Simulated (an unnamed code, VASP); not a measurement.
**Cross-check of CsPt between VASP and the unnamed code**

Aim: how closely do two programs agree when they are given the same cell, functional and k mesh? The cell is generated by rule, not measured, and may not be a known phase. The cell is taken from a series of runs on this material, whose earlier steps may have relaxed, scaled, displaced or heated it; both programs get it as it stands.

Calculated with the unnamed code; plane waves, with VASP 6.6.1 beside it; PBEsol.

The structure was built from a prototype and need not be the compound's stable phase.

## 1. Set-up

It takes space group P-6m2 (No. 187, hexagonal). Conventional cell: a = 3.286 Å, b = 3.286 Å, c = 5.483 Å, α = 90.00°, β = 90.00°, γ = 120.00°. Cs has 6 Cs at 3.29 Å and 6 Pt at 3.33 Å nearest. Nearest to Pt lie 6 Pt at 3.29 Å and 6 Cs at 3.33 Å. Farther neighbours are not listed.

## 2. The unnamed code: zone-centre phonons, PBEsol

Unnamed-code runs on norm-conserving files, of PseudoDojo where its log says so.

Second derivatives magnify differences that forces hide, and they need a tight electronic threshold.

Contents of input.yaml:

```yaml
crystal:
  lattice:
    - [3.2864672473, 0.0, 0.0]
    - [-1.6432336237, 2.8461641249, 0.0]
    - [0.0, 0.0, 5.4825948041]
  atoms:
    - { symbol: Cs, position: [0.0, 0.0, 0.5] }
    - { symbol: Pt, position: [0.6666666667, 0.3333333333, 0.0] }
kpoints:
  mp_grid: { grid: [15, 15, 8] }
hamiltonian:
  xc: pbesol
  pseudopotentials: { kind: nc }
scf:
  occupations: { method: methfessel_paxton, width: 0.2 }
output:
  eigenvalues: true
phonons:
  method: dfpt
```

Run with:

```sh
> dft run input.yaml --threads 8 --pin off --max-ram 14336MiB --backend cpu --events-out ev --progress --plain --runs-dir out
```

Numbers of over 12 decimals in the logs are rounded to 6 here.

Log:

```text
zone centre: on kpoints.mp_grid the ground state, and the responses unless they are solved on pairs of k-points, stand on 320 of the mesh's 1800 k-points, reduced under 4 symmetry operations, with k and −k counted as one. Each operation leaves every solved displacement unchanged or reverses it
Engine: dft, x86_64-unknown-linux-gnu
Pseudopotentials: kind: nc
Pseudopotential: Cs, nc, valence charge 9, recommended cutoff 680.284656 eV (normal), Cs.nc.paw (PseudoDojo's, or run here from an input of PseudoDojo's: the run reads no file of this project's for it)
Pseudopotential: Pt, nc, valence charge 18, recommended cutoff 1142.878222 eV (normal), Pt.nc.paw (PseudoDojo's, or run here from an input of PseudoDojo's: the run reads no file of this project's for it)
Functional definition: PBEsol
  exchange = pbesol_x
  correlation = pbesol_c
Crystal: 2 atoms, lattice volume = 51.283 Å³
Basis set: ecut = 1142.878222 eV, 4489 PW (Γ), exchange–correlation on 80×80×128 points (8 copies of the dense FFT grid, shifted against one another)
Bands: 18, of which v1, the nominal top of the filled ones, is band 14 counted from 1 (13 counted from 0)
Symmetry: 12 space group operations
k-points: 320 of 1800 (irreducible under 4 space group operations, time reversal used)
Non-local potential: Cs, projectors of the file, l = 0: 2, l = 1: 2, l = 2: 2, l = 3: 2
Non-local potential: Pt, projectors of the file, l = 0: 2, l = 1: 2, l = 2: 2, l = 3: 2
Initial density: superposition of atomic densities (chi_scale 0.1, normalization cell, long waves kept (reshape's long-wave potential 0.00 eV rms))
Initial wavefunctions: pseudopotential atomic-orbital guess
Functional: x = pbesol(κ = 0.804, μ = 0.123457), c = pbesol(β = 0.046)
SCF iter   1: F=—  HF=-4195.482620 eV  |F-HF|=—  |Δ(HF+E_count)|=         —  Δρ=2.58e-1  dr2=9.56e1  ethr=3.10e-3  ⟨swp⟩=9.9  Hψ=43720  notcnv=0
preconditioner: auto → Kerker (q_TF=auto, 2.452 Å⁻¹)  [metal: Δε(μ)=0.003 eV  Ē_g=7.849 eV  σ=0.200 eV  W_gap=0.01  n_scr=10 (ndim 8)  ℏωp=21.4 eV  f_vac=0.000  D(μ)=6.11/eV (n_scr^D=98)]
SCF iter   2: F=—  HF=-4188.447442 eV  |F-HF|=—  |Δ(HF+E_count)|=    7.04e0  S|Δr|=    0.00e0  Δρ=9.72e-2  dr2=4.95e0  ethr=3.10e-3  ⟨swp⟩=4.9  Hψ=20935  notcnv=0  defer=2
SCF iter   3: F=—  HF=-4187.314638 eV  |F-HF|=—  |Δ(HF+E_count)|=    1.13e0  S|Δr|=    0.00e0  Δρ=2.93e-2  dr2=4.06e-1  ethr=3.10e-3  ⟨swp⟩=2.1  Hψ=11924  notcnv=0  defer=79
SCF iter   4: F=—  HF=-4187.214845 eV  |F-HF|=—  |Δ(HF+E_count)|=   9.98e-2  S|Δr|=    0.00e0  Δρ=7.58e-3  dr2=1.00e-1  ethr=1.50e-3  ⟨swp⟩=2.0  Hψ=10641  notcnv=0  defer=67
SCF iter   5: F=—  HF=-4187.197839 eV  |F-HF|=—  |Δ(HF+E_count)|=   1.70e-2  S|Δr|=    0.00e0  Δρ=3.58e-3  dr2=3.29e-2  ethr=3.71e-4  ⟨swp⟩=1.0  Hψ=5781  notcnv=0  defer=67
SCF iter   6: F=—  HF=-4187.192529 eV  |F-HF|=—  |Δ(HF+E_count)|=   5.31e-3  S|Δr|=    0.00e0  Δρ=2.54e-3  dr2=1.48e-2  ethr=1.22e-4  ⟨swp⟩=1.0  Hψ=6638  notcnv=0  defer=67
SCF iter   7: F=—  HF=-4187.189872 eV  |F-HF|=—  |Δ(HF+E_count)|=   2.66e-3  S|Δr|=    0.00e0  Δρ=1.55e-3  dr2=5.08e-3  ethr=5.48e-5  ⟨swp⟩=1.0  Hψ=5810  notcnv=0  defer=67
SCF iter   8: F=—  HF=-4187.189110 eV  |F-HF|=—  |Δ(HF+E_count)|=   7.62e-4  S|Δr|=    0.00e0  Δρ=9.32e-4  dr2=1.84e-3  ethr=1.88e-5  ⟨swp⟩=1.1  Hψ=6109  notcnv=0  defer=67
SCF iter   9: F=—  HF=-4187.188714 eV  |F-HF|=—  |Δ(HF+E_count)|=   3.96e-4  S|Δr|=    0.00e0  Δρ=2.26e-4  dr2=1.16e-4  ethr=6.80e-6  ⟨swp⟩=2.2  Hψ=7260  notcnv=0  defer=67
SCF iter  10: F=—  HF=-4187.188699 eV  |F-HF|=—  |Δ(HF+E_count)|=   1.47e-5  S|Δr|=    0.00e0  Δρ=4.49e-5  dr2=7.09e-7  ethr=4.29e-7  ⟨swp⟩=2.3  Hψ=8953  notcnv=0  defer=67
SCF iter  11: F=—  HF=-4187.188879 eV  |F-HF|=—  |Δ(HF+E_count)|=   1.80e-4  S|Δr|=    0.00e0  Δρ=1.70e-5  dr2=5.65e-8  ethr=2.62e-9  ⟨swp⟩=2.4  Hψ=10476  notcnv=0  defer=67
SCF iter  12: F=—  HF=-4187.188879 eV  |F-HF|=—  |Δ(HF+E_count)|=   1.65e-8  S|Δr|=    0.00e0  Δρ=3.89e-6  dr2=3.14e-9  ethr=2.09e-10  ⟨swp⟩=2.4  Hψ=9772  notcnv=0  defer=67
SCF iter  13: F=—  HF=-4187.188879 eV  |F-HF|=—  |Δ(HF+E_count)|=  6.89e-10  S|Δr|=    0.00e0  Δρ=7.54e-7  dr2=3.02e-10  ethr=1.16e-11  ⟨swp⟩=2.1  Hψ=8857  notcnv=0  defer=67
SCF iter  14: F=—  HF=-4187.188879 eV  |F-HF|=—  |Δ(HF+E_count)|=  8.19e-12  S|Δr|=    0.00e0  Δρ=2.61e-7  dr2=1.60e-11  ethr=1.12e-12  ⟨swp⟩=2.5  Hψ=10157  notcnv=0  defer=67
SCF iter  15: F=-4187.188879 eV  HF=-4187.188879 eV  |F-HF|=0.00e0  |Δ(HF+E_count)|=  4.55e-12  S|Δr|=    0.00e0  Δρ=6.92e-8  dr2=1.82e-12  ethr=1.00e-12  ⟨swp⟩=9.5  Hψ=35742  notcnv=0
SCF 1 converged in 15 iterations: F = -4187.188879 eV  dr2 = 1.82e-12
DFPT response loops at Γ: preconditioner auto → Kerker (q_TF=auto, 2.452 Å⁻¹) (partly filled bands, converged f_vac=0.000); β = 1.00, the filter's whole step (`scf.mixing.beta` (0.50) is not read by the response loops under this deck's `scf.mixing.preconditioner`; to damp them name `kerker` or `kerker_dos`, under which they read `scf.mixing.beta`, and type it under 1.00, their step now; both keys bind the ground state too); Broyden in place of MSR1
SCF converged after 15 iterations
Stability not checked: this state was not tested for a lower state beside it, because cold or Methfessel-Paxton smearing, or corrected tetrahedra, fill the levels in a way that the test cannot read (fill_not_monotonic; see scf.lower_state_search)
Free energy (F): -4187.188879 eV
Harris-Foulkes:  -4187.188879 eV  (|F-HF|=0.00e0)
Internal energy: -4187.185239 eV  (E = F + TS)
E sigma→0 (E₀):  -4187.187969 eV
Entropy (-TS):   -0.003640 eV (-1.820 meV/atom)
Fermi energy:    12.979091 eV
--- Per-component energies (eV) ---
  E_band       = -273.171507
  E_kinetic    = 1161.041393
  E_local      = -3148.978166  (includes V_loc(G=0)·N_el)
  E_nonlocal   = 305.301417
  E_hartree    = 1000.407381
  E_xc         = -830.619591
  E_vxc        = -591.350876  (∫ρ·V_xc dr)
  E_ewald      = -2674.337673
  E_smearing   = -0.003640  (= −TS)
  E_closure    = -0.000000  (closes the sum)
  Σ components = -4187.188879   (vs F -4187.188879, Δ=0.00e0)
--- Band table (eV; the first three rows and the last of 320) ---
  k-point 0: bands = [... 10 lower, 11.3265, 11.3265, 12.0567, 12.0567, 15.7446, 18.0666, 18.1800, 18.1800]
  k-point 1: bands = [... 10 lower, 11.3190, 11.3190, 12.0608, 12.0608, 15.7108, 17.5580, 18.2168, 18.2168]
  k-point 2: bands = [... 10 lower, 11.3019, 11.3019, 12.0694, 12.0694, 15.5675, 16.4471, 18.3121, 18.3121]
  k-point 319: bands = [... 10 lower, 10.9995, 11.5080, 11.6695, 13.6058, 16.5341, 16.5533, 18.2399, 18.5431]
--- Phonons (Γ-DFPT): 4 representative perturbations + reference, on 320 of 1800 k-points (Σ response iterations 12) ---
  k mesh reduced under 4 symmetry operations, with k and −k counted as one. Each operation leaves every solved displacement unchanged or reverses it
  ASR residual: 2.349e-4 → 0.000e0 eV/Å²; symmetrization residual: 2.716e-5 eV/Å²
  ASR residual per site (eV/Å²): 8.08e-5 2.35e-4
  Γ frequencies (cm⁻¹): 0.00 0.00 0.00 25.32 25.32 102.66
  non-analytic LO–TO correction: not included (Born effective charges unavailable; polar crystals: no LO–TO splitting at Γ)
```

Run time: 47 s. Hardware: 8 threads of AMD EPYC 7R43 (Zen 3), shared host; peak memory 4 GiB.

Reading the cycles: dr2 is the Hartree energy of the density residual (eV), the measure of convergence; HF is the Harris–Foulkes estimate of the energy, which meets the free energy F at convergence.

(Continued in part 2 of 2.)

[Lines on the potential files, build, host, timing and source positions are cut from VASP's logs without a mark.]

[Logs are printed without paths, hosts, clocks, repeated set-up lines and the standing remarks that a program may print on its own settings, such as how far it seeks lower states.]

[Hosts, paths, dates, database ids (printed as entryN), source tags and the programs' standing remarks are cut or masked in the printed files.]

[VASP runs that did not converge can be left out without a line of their own.]
